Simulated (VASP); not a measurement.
Level of theory: PBE GGA, VASP's PBE PAW potentials (set 64) (plane waves; VASP).

A VASP calculation is set up with these files.

### INCAR
```
SYSTEM = HgSe
PREC = Accurate
ENCUT = 480
EDIFF = 1E-7
NELM = 100
ALGO = Normal
LREAL = .FALSE.
LASPH = .TRUE.
ISMEAR = 1
SIGMA = 0.1
GGA = PE
LMAXMIX = 6
LWAVE = .FALSE.
LCHARG = .FALSE.
ISIF = 2
```

**POSCAR**
```
HgSe
1
    0.0000000000     3.0719592527     3.1346522987
    3.1346522987     0.0000000000     3.1346522987
    3.1346522987     3.0719592527     0.0000000000
Hg Se
1 1
Direct
  1.0000000000   0.0000000000   0.0000000000
  0.2500000000   0.2500000000   0.2500000000
```

KPOINTS:
```
Automatic mesh
0
Gamma
10 10 10
0 0 0
```

POTCAR, in this order: Hg Se (PBE.64 set). Program: vasp_std.

Output

**OSZICAR**
```
       N       E                     dE             d eps       ncg     rms          rms(c)
DAV:   1     0.109723754009E+03    0.10972E+03   -0.81728E+03  2660   0.115E+03
DAV:   2     0.398156925134E+00   -0.10933E+03   -0.10391E+03  2982   0.272E+02
DAV:   3    -0.436374224571E+01   -0.47619E+01   -0.47428E+01  3222   0.579E+01
DAV:   4    -0.438973758013E+01   -0.25995E-01   -0.25991E-01  2817   0.445E+00
DAV:   5    -0.438989020693E+01   -0.15263E-03   -0.15262E-03  3202   0.322E-01    0.710E+00
DAV:   6    -0.409404938869E+01    0.29584E+00   -0.62519E-01  3804   0.119E+01    0.559E+00
DAV:   7    -0.408548300324E+01    0.85664E-02   -0.12353E-01  2852   0.288E+00    0.258E+00
DAV:   8    -0.408479584098E+01    0.68716E-03   -0.14662E-02  2822   0.173E+00    0.204E-01
DAV:   9    -0.408463546329E+01    0.16038E-03   -0.21256E-03  3167   0.718E-01    0.763E-02
DAV:  10    -0.408463762968E+01   -0.21664E-05   -0.20035E-04  2797   0.205E-01    0.330E-02
DAV:  11    -0.408465458435E+01   -0.16955E-04   -0.53557E-05  2762   0.840E-02    0.130E-02
DAV:  12    -0.408465232439E+01    0.22600E-05   -0.12128E-05  2988   0.525E-02    0.517E-03
DAV:  13    -0.408465262433E+01   -0.29994E-06   -0.17276E-06  2757   0.875E-03    0.309E-03
DAV:  14    -0.408465253333E+01    0.90998E-07   -0.15064E-07  2373   0.440E-03
   1 F= -.40846525E+01 E0= -.40847176E+01  d E =0.195179E-03
```

File OUTCAR:
```
------------------------ aborting loop because EDIFF is reached ----------------------------------------
  FORCE on cell =-STRESS in cart. coord.  units (eV):
  Direction    XX          YY          ZZ          XY          YZ          ZX
  --------------------------------------------------------------------------------------
  Total        0.3098714      0.4091037      0.3098714      0.0000000     -0.0000000      0.0000000
  in kB        8.2237105     10.8572490      8.2237105      0.0000000     -0.0000000      0.0000000
  external PRESSURE =       9.1015566 kB  Pullay stress =       0.0000000 kB
  volume of cell :       60.37
      direct lattice vectors                 reciprocal lattice vectors
     0.000000000  3.071959253  3.134652299    -0.159507324  0.162762576  0.159507324
     3.134652299  0.000000000  3.134652299     0.159507324 -0.162762576  0.159507324
     3.134652299  3.071959253  0.000000000     0.159507324  0.162762576 -0.159507324
  FREE ENERGIE OF THE ION-ELECTRON SYSTEM (eV)
  ---------------------------------------------------
  free  energy   TOTEN  =        -4.0846525333 eV

  energy  without entropy=       -4.0848477123  energy(sigma->0) =       -4.08471759
```
(Selected blocks of OUTCAR.)

The compound is HgSe in the zinc blende structure. This cell was strained or had an atom moved on purpose.
